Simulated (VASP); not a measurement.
# BiCl₃: training a force field on the fly

BiCl₃, molecule in box, 4 atoms in the cell. PBE, machine-learned force field trained on the fly; PAW potentials Cl, Bi (PBE set).

## Input

INCAR.step1:
```
SYSTEM = BiCl3
PREC = Normal
ENCUT = 260
EDIFF = 1E-5
LREAL = .FALSE.
ALGO = Fast
NELMIN = 4
NELM = 100
ISYM = 0
ISMEAR = 0
SIGMA = 0.05
LWAVE = .FALSE.
LCHARG = .FALSE.
IBRION = 0
ISIF = 2
TEBEG = 300
POTIM = 0.7
RANDOM_SEED = 247674 0 0
MDALGO = 1
ANDERSEN_PROB = 0.1
NSW = 160
ML_LMLFF = .TRUE.
ML_MODE = train
ML_CTIFOR = 1E-6
ML_WTSIF = 1E-10
ML_NMDINT = 1
ML_ICRITERIA = 0
```

INCAR.step2:
```
SYSTEM = BiCl3
PREC = Normal
ENCUT = 260
EDIFF = 1E-5
LREAL = .FALSE.
ALGO = Fast
NELMIN = 4
NELM = 100
ISYM = 0
ISMEAR = 0
SIGMA = 0.05
LWAVE = .FALSE.
LCHARG = .FALSE.
IBRION = 0
ISIF = 2
TEBEG = 180
POTIM = 0.7
RANDOM_SEED = 403754 0 0
MDALGO = 3
LANGEVIN_GAMMA = 10 10
NSW = 2500
TEEND = 375
ML_LMLFF = .TRUE.
ML_MODE = train
ML_CTIFOR = 0.02
ML_WTSIF = 1E-10
ML_NMDINT = 2
```

INCAR.step3:
```
SYSTEM = BiCl3
PREC = Normal
ENCUT = 260
EDIFF = 1E-5
LREAL = .FALSE.
ALGO = Fast
NELMIN = 4
NELM = 100
ISYM = 0
ISMEAR = 0
SIGMA = 0.05
LWAVE = .FALSE.
LCHARG = .FALSE.
ML_LMLFF = .TRUE.
ML_MODE = refit
ML_WTSIF = 1E-10
```

INCAR.step4:
```
SYSTEM = BiCl3
PREC = Normal
ENCUT = 260
ISYM = 0
ISMEAR = 0
SIGMA = 0.05
LWAVE = .FALSE.
LCHARG = .FALSE.
ML_LMLFF = .TRUE.
ML_MODE = run
NWRITE = 2
IBRION = -1
NSW = 0
```

INCAR.step5:
```
SYSTEM = BiCl3
PREC = Normal
ENCUT = 260
EDIFF = 1E-5
LREAL = .FALSE.
ALGO = Fast
NELMIN = 4
NELM = 100
ISYM = 0
ISMEAR = 0
SIGMA = 0.05
LWAVE = .FALSE.
LCHARG = .FALSE.
```

INCAR.step6:
```
SYSTEM = BiCl3
PREC = Normal
ENCUT = 260
ISYM = 0
ISMEAR = 0
SIGMA = 0.05
LWAVE = .FALSE.
LCHARG = .FALSE.
ML_LMLFF = .TRUE.
ML_MODE = run
NWRITE = 0
IBRION = 2
NSW = 300
EDIFFG = -2E-4
ISIF = 2
```

INCAR.step9, as INCAR.step6 but for:
```
- IBRION = 2
- NSW = 300
- EDIFFG = -2E-4
- ISIF = 2
+ IBRION = 5
+ NFREE = 2
+ POTIM = 0.01
+ NSW = 1
```

KPOINTS:
```
k-points
0
Gamma
  1 1 1
```

POSCAR.step1:
```
BiCl3
1.0
    8.5000000000      0.0000000000      0.0000000000
    0.0000000000     10.0000000000      0.0000000000
    0.0000000000      0.0000000000      9.5000000000
Cl Bi
3 1
Direct
    0.6090058800      0.5700350000      0.6678473700
    0.5090764600      0.3221950000      0.3988579000
    0.4400647000      0.6778050000      0.3321526300
    0.3909941200      0.5135150000      0.5145210500
```

Commands (each step's output is kept before the next begins):
```
cat potpaw_PBE.64/Cl/POTCAR potpaw_PBE.64/Bi/POTCAR > POTCAR
cp INCAR.step1 INCAR
cp POSCAR.step1 POSCAR
mpirun -np 4 vasp_gam > vasp.out
cp ML_ABN ../ML_AB
cp CONTCAR POSCAR
cp ../ML_AB ML_AB
cp INCAR.step2 INCAR
mpirun -np 4 vasp_gam > vasp.out
cp ML_ABN ../ML_AB
cp CONTCAR POSCAR
cp ../ML_AB ML_AB
cp INCAR.step3 INCAR
mpirun -np 4 vasp_gam > vasp.out
cp ML_FFN ../ML_FF
cp ../ML_FF ML_FF
rm ML_AB
cp INCAR.step4 INCAR
mpirun -np 4 vasp_gam > vasp.out
cp INCAR.step5 INCAR
mpirun -np 4 vasp_gam > vasp.out
cp INCAR.step6 INCAR
mpirun -np 4 vasp_gam > vasp.out
cp CONTCAR ../POSCAR.min
cp CONTCAR POSCAR
cp INCAR.step5 INCAR
mpirun -np 4 vasp_gam > vasp.out
cp INCAR.step4 INCAR
mpirun -np 4 vasp_gam > vasp.out
cp INCAR.step9 INCAR
mpirun -np 4 vasp_gam > vasp.out
# HESSEMAT: energy, positions and Cartesian Hessian from this step
cp HESSEMAT ../HESSEMAT
```

## Result

- Force error of the fit (eV/Å): 0.002
- Energy error of the fit (eV/atom): 0.0000

The training runs are MD at 180 to 375 K, 1.9 ps in all.

Between the last frame of the training run and the structure relaxed on the force field, the force field gives 0.241 eV and DFT 0.112 eV.

So the force field is off by 0.13 eV there.

ML_LOGFILE.step1:
```
# STATUS This line describes the overall status of each step.
# STATUS
# STATUS nstep ..... MD time step or input structure counter
# STATUS state ..... One-word description of step action
# STATUS             - "accurate"  (1) : Errors are low, force field is used
# STATUS             - "threshold" (2) : Errors exceeded threshold, structure is sampled from ab initio
# STATUS             - "learning"  (3) : Stored configurations are used for training force field
# STATUS             - "critical"  (4) : Errors are high, ab initio sampling and learning is enforced
# STATUS             - "predict"   (5) : Force field is used in prediction mode only, no error checking
# STATUS             - "predfast"  (6) : Prediction mode only, no error checking, no error estimates
# STATUS             - "interval"  (7) : Errors exceeded threshold, but too close to last sampling (ML_NMDINT)
# STATUS is ........ Integer representation of above one-word description (integer in parenthesis)
# STATUS doabin .... Perform ab initio calculation (T/F)
# STATUS iff ....... Force field available (T/F, False after startup hints to possible convergence problems)
[... 34 lines left out ...]
BEEF                  157   2.19348138E-06   6.20893369E-04   3.27146487E-04   1.00000000E-06   1.62821974E-02   9.86602570E-03
BEEF                  158   2.19599845E-06   6.21634746E-04   3.28566139E-04   1.00000000E-06   1.59577169E-02   9.56683485E-03
BEEF                  159   2.21399047E-06   6.22481621E-04   3.29472096E-04   1.00000000E-06   1.61938226E-02   9.82650844E-03
BEEF                  160   2.23112149E-06   6.21716247E-04   3.29898773E-04   1.00000000E-06   1.58841902E-02   9.53757658E-03
ERR                   157   3.37933382E-05   3.84041743E-03   1.59673140E+00
ERR                   158   3.60914200E-05   3.86250134E-03   1.58383376E+00
ERR                   159   3.41941864E-05   3.85897812E-03   1.59713218E+00
ERR                   160   3.68627451E-05   3.86544766E-03   1.58216989E+00
```

ML_LOGFILE.step2:
```
# STATUS This line describes the overall status of each step.
# STATUS
# STATUS nstep ..... MD time step or input structure counter
# STATUS state ..... One-word description of step action
# STATUS             - "accurate"  (1) : Errors are low, force field is used
# STATUS             - "threshold" (2) : Errors exceeded threshold, structure is sampled from ab initio
# STATUS             - "learning"  (3) : Stored configurations are used for training force field
# STATUS             - "critical"  (4) : Errors are high, ab initio sampling and learning is enforced
# STATUS             - "predict"   (5) : Force field is used in prediction mode only, no error checking
# STATUS             - "predfast"  (6) : Prediction mode only, no error checking, no error estimates
# STATUS             - "interval"  (7) : Errors exceeded threshold, but too close to last sampling (ML_NMDINT)
# STATUS is ........ Integer representation of above one-word description (integer in parenthesis)
# STATUS doabin .... Perform ab initio calculation (T/F)
# STATUS iff ....... Force field available (T/F, False after startup hints to possible convergence problems)
[... 30 lines left out ...]
SPRSC                   0       160       160 Cl        25        24 Bi        10        10
SPRSC                 626       165       165 Cl        39        31 Bi        15        12
BEEF                 2497   8.00696176E-05   7.38830938E-03   3.28999097E-03   2.00000000E-02   5.26614473E-02   2.56295654E-02
BEEF                 2498   8.03763734E-05   7.30101021E-03   3.25302396E-03   2.00000000E-02   5.25412811E-02   2.55361946E-02
BEEF                 2499   8.06058775E-05   7.21149853E-03   3.21754071E-03   2.00000000E-02   5.24252562E-02   2.54499266E-02
BEEF                 2500   8.07876121E-05   7.11841958E-03   3.18220959E-03   2.00000000E-02   5.23284052E-02   2.53754471E-02
ERR                     0   3.66570794E-05   3.85919299E-03   1.58230792E+00
ERR                   626   2.69337680E-05   3.12105602E-03   1.51775381E+00
```

ML_LOGFILE.step3:
```
# STATUS This line describes the overall status of each step.
# STATUS
# STATUS nstep ..... MD time step or input structure counter
# STATUS state ..... One-word description of step action
# STATUS             - "accurate"  (1) : Errors are low, force field is used
# STATUS             - "threshold" (2) : Errors exceeded threshold, structure is sampled from ab initio
# STATUS             - "learning"  (3) : Stored configurations are used for training force field
# STATUS             - "critical"  (4) : Errors are high, ab initio sampling and learning is enforced
# STATUS             - "predict"   (5) : Force field is used in prediction mode only, no error checking
# STATUS             - "predfast"  (6) : Prediction mode only, no error checking, no error estimates
# STATUS             - "interval"  (7) : Errors exceeded threshold, but too close to last sampling (ML_NMDINT)
# STATUS is ........ Integer representation of above one-word description (integer in parenthesis)
# STATUS doabin .... Perform ab initio calculation (T/F)
# STATUS iff ....... Force field available (T/F, False after startup hints to possible convergence problems)
[... 19 lines left out ...]
# BEEF bee_max_stress ... Bayesian error estimate of stresses (max) (kB)
# BEEF bee_ave_stress ... Bayesian error estimate of stresses (average) (kB)
# BEEF              nstep       bee_energy    bee_max_force    bee_ave_force        threshold   bee_max_stress   bee_ave_stress
# BEEF                  2                3                4                5                6                7                8
# SPRSC This line shows the results of sparsification regarding the number
# SPRSC of reference structures and local reference configurations.
# SPRSC
STATUS                  0  learning  3      T      F         0         0
STATUS                  1  accurate  1      F      T         1         1
SPRSC                   0       165       165 Cl        31        31 Bi        12        12
ERR                     0   1.79630541E-05   2.45900125E-03   1.57522297E+00
```

VASP 6.6.1 took 107 s on 4 cores (Intel Xeon Platinum 8488C (Sapphire Rapids)), a shared host.
